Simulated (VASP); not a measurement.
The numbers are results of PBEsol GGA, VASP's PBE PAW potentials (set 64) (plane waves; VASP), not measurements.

Gaps are without spin-orbit coupling.

```json
{
  "volume_per_atom": "13.10 Å³/atom",
  "band gap (over mesh and band path)": "1.96 eV",
  "smallest direct gap (over mesh and band path)": "2.06 eV"
}
```

**Question.** Which relaxed crystal gives these values?
A) RbH, Fm-3m (225)
B) BN, F-43m (216)
C) MgCdTe2, I-42d (122)
D) CeO2, Fm-3m (225)

**Answer.** D, CeO2, Fm-3m (225)
